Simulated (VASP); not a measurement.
VASP ran on this input.

INCAR:
```
SYSTEM = C
PREC = Accurate
ENCUT = 520
EDIFF = 1E-6
NELM = 100
ALGO = Normal
LREAL = .FALSE.
LASPH = .TRUE.
ISMEAR = 0
SIGMA = 0.05
GGA = PE
LWAVE = .FALSE.
LCHARG = .FALSE.
ISIF = 2
IBRON = 2
NSW = 10
POTIM = 0.5
ISYM = 0
```

### POSCAR
```
C
1
    0.0000000000     1.8191700000     1.8191700000
    1.8191700000     0.0000000000     1.8191700000
    1.8191700000     1.8191700000     0.0000000000
C
2
Direct
 -0.0192395433   0.0192395433   0.0467246052
  0.2500000000   0.2500000000   0.2500000000
```

**KPOINTS**
```
Automatic mesh
0
Gamma
9 9 9
0 0 0
```

POTCAR, in this order: C (PBE.64 set). Program: vasp_std.

Output

### standard output
```
...
DAV:   1    -0.178741057152E+02   -0.71317E-02   -0.36533E-03  5984   0.589E-01    0.105E-02
DAV:   2    -0.178741061112E+02   -0.39600E-06   -0.20852E-05  9000   0.516E-02    0.607E-03
DAV:   3    -0.178741054655E+02    0.64568E-06   -0.19907E-06  5720   0.138E-02
      2 T=    62. E= -.17866102E+02 F= -.17874105E+02 E0= -.17874105E+02  EK= 0.80034E-02 SP= 0.00E+00 SK= 0.00E+00
 bond charge predicted
 prediction of wavefunctions
       N       E                     dE             d eps       ncg     rms          rms(c)
DAV:   1    -0.178879879779E+02   -0.13882E-01   -0.42910E-03  5992   0.616E-01    0.229E-03
DAV:   2    -0.178879931156E+02   -0.51377E-05   -0.51634E-05  8560   0.811E-02    0.103E-03
DAV:   3    -0.178879931184E+02   -0.27893E-08   -0.20037E-08  5112   0.147E-03
      3 T=   169. E= -.17866148E+02 F= -.17887993E+02 E0= -.17887993E+02  EK= 0.21845E-01 SP= 0.00E+00 SK= 0.00E+00
 bond charge predicted
 prediction of wavefunctions
       N       E                     dE             d eps       ncg     rms          rms(c)
DAV:   1    -0.179079002567E+02   -0.19907E-01   -0.31720E-02  5936   0.174E+00    0.307E-02
DAV:   2    -0.179079046792E+02   -0.44224E-05   -0.18197E-04  9080   0.152E-01    0.178E-02
DAV:   3    -0.179078997720E+02    0.49072E-05   -0.16879E-05  6480   0.400E-02    0.183E-03
DAV:   4    -0.179078997918E+02   -0.19835E-07   -0.95380E-07  4464   0.107E-02
      4 T=   322. E= -.17866214E+02 F= -.17907900E+02 E0= -.17907900E+02  EK= 0.41686E-01 SP= 0.00E+00 SK= 0.00E+00
 bond charge predicted
 prediction of wavefunctions
       N       E                     dE             d eps       ncg     rms          rms(c)
DAV:   1    -0.179327700408E+02   -0.24870E-01   -0.54564E-02  5920   0.228E+00    0.400E-02
DAV:   2    -0.179327782868E+02   -0.82459E-05   -0.31311E-04  9040   0.200E-01    0.233E-02
DAV:   3    -0.179327701426E+02    0.81442E-05   -0.28501E-05  6464   0.520E-02    0.238E-03
DAV:   4    -0.179327701854E+02   -0.42847E-07   -0.16380E-06  5464   0.140E-02
      5 T=   514. E= -.17866296E+02 F= -.17932770E+02 E0= -.17932770E+02  EK= 0.66474E-01 SP= 0.00E+00 SK= 0.00E+00
 bond charge predicted
 prediction of wavefunctions
       N       E                     dE             d eps       ncg     rms          rms(c)
DAV:   1    -0.179612903820E+02   -0.28520E-01   -0.68079E-03  4328   0.588E-01    0.135E-04
DAV:   2    -0.179612903950E+02   -0.13000E-07   -0.13515E-07  3896   0.376E-03
      6 T=   734. E= -.17866389E+02 F= -.17961290E+02 E0= -.17961290E+02  EK= 0.94901E-01 SP= 0.00E+00 SK= 0.00E+00
 bond charge predicted
 prediction of wavefunctions
       N       E                     dE             d eps       ncg     rms          rms(c)
DAV:   1    -0.179919597436E+02   -0.30669E-01   -0.91256E-03  5392   0.685E-01    0.567E-04
DAV:   2    -0.179919597711E+02   -0.27453E-07   -0.31968E-07  5072   0.731E-03
      7 T=   971. E= -.17866489E+02 F= -.17991960E+02 E0= -.17991960E+02  EK= 0.12547E+00 SP= 0.00E+00 SK= 0.00E+00
 bond charge predicted
 prediction of wavefunctions
       N       E                     dE             d eps       ncg     rms          rms(c)
DAV:   1    -0.180231721645E+02   -0.31212E-01   -0.11468E-02  5568   0.775E-01    0.405E-04
DAV:   2    -0.180231721834E+02   -0.18957E-07   -0.17165E-07  5088   0.503E-03
      8 T=  1211. E= -.17866590E+02 F= -.18023172E+02 E0= -.18023172E+02  EK= 0.15658E+00 SP= 0.00E+00 SK= 0.00E+00
 bond charge predicted
 prediction of wavefunctions
       N       E                     dE             d eps       ncg     rms          rms(c)
DAV:   1    -0.180533026243E+02   -0.30130E-01   -0.13674E-02  5904   0.854E-01    0.873E-04
DAV:   2    -0.180533026285E+02   -0.42532E-08   -0.20934E-07  5360   0.563E-03
      9 T=  1444. E= -.17866687E+02 F= -.18053303E+02 E0= -.18053303E+02  EK= 0.18662E+00 SP= 0.00E+00 SK= 0.00E+00
 bond charge predicted
 prediction of wavefunctions
       N       E                     dE             d eps       ncg     rms          rms(c)
DAV:   1    -0.180807928883E+02   -0.27490E-01   -0.15617E-02  6392   0.920E-01    0.593E-04
DAV:   2    -0.180807929101E+02   -0.21771E-07   -0.23874E-07  5408   0.653E-03
     10 T=  1656. E= -.17866774E+02 F= -.18080793E+02 E0= -.18080793E+02  EK= 0.21402E+00 SP= 0.00E+00 SK= 0.00E+00
 bond charge predicted
 prediction of wavefunctions
 wavefunctions rotated
```

**OUTCAR**
```
------------------------ aborting loop because EDIFF is reached ----------------------------------------
  FORCE on cell =-STRESS in cart. coord.  units (eV):
  Direction    XX          YY          ZZ          XY          YZ          ZX
  --------------------------------------------------------------------------------------
  Total       -1.5342332     -1.5043894     -1.4988920      0.0551152     -0.0016867     -0.0167298
  in kB     -204.1512796   -200.1801484   -199.4486424      7.3338500     -0.2244394     -2.2261332
  external PRESSURE =    -201.2600234 kB  Pullay stress =       0.0000000 kB
  kinetic pressure (ideal gas correction) =     17.87 kB
  total pressure  =   -183.39 kB
  Total+kin.  -158.977    -192.281    -198.923      26.224       1.813       2.645
  volume of cell :       12.04
      direct lattice vectors                 reciprocal lattice vectors
     0.000000000  1.819170000  1.819170000    -0.274850619  0.274850619  0.274850619
     1.819170000  0.000000000  1.819170000     0.274850619 -0.274850619  0.274850619
     1.819170000  1.819170000  0.000000000     0.274850619  0.274850619 -0.274850619
 POSITION                                       TOTAL-FORCE (eV/Angst)
 -----------------------------------------------------------------------------------
      0.08834      1.85579      1.81500        -1.841541     -0.719871      0.141499
      0.94124      0.92297      0.91376         1.841504      0.719847     -0.141526
 -----------------------------------------------------------------------------------
    total drift:                               -0.000037     -0.000024     -0.000027
  FREE ENERGIE OF THE ION-ELECTRON SYSTEM (eV)
  ---------------------------------------------------
  free  energy   TOTEN  =       -18.0807929101 eV

  energy  without entropy=      -18.0807929101  energy(sigma->0) =      -18.08079291
  ENERGY OF THE ELECTRON-ION-THERMOSTAT SYSTEM (eV)
  ---------------------------------------------------
% ion-electron   TOTEN  =       -18.080793  see above
  kinetic energy EKIN   =         0.214019
  kin. lattice  EKIN_LAT=         0.000000  (temperature 1655.72 K)
  nose potential ES     =         0.000000
  nose kinetic   EPS    =         0.000000
  ---------------------------------------------------
  total energy   ETOTAL =       -17.866774 eV
```
(Selected blocks of OUTCAR.)

### Question
The run ends quietly. Is anything wrong with it?

### Answer
The cause: IBRION is misspelt, so VASP ignores the line and takes its default. The run ends without an error. Against the sound run, the energy per atom (σ→0) rises by 0.138 eV/atom; the pressure goes up by 4.97 GPa; the largest force rises by 4.228 eV/Å. To mend it, set IBRION = 2, set NSW = 40, set EDIFFG = -0.01, remove IBRON, remove POTIM, remove ISYM.

The mended run (PBE GGA, plane waves, VASP's PBE PAW potentials (set 64)) converges, and its OSZICAR ends with
```
   9 F= -.18142678E+02 E0= -.18142678E+02  d E =-.718788E-04
```

The compound is C in the diamond structure. The cell was not relaxed at this level, atoms are displaced from their ideal sites.
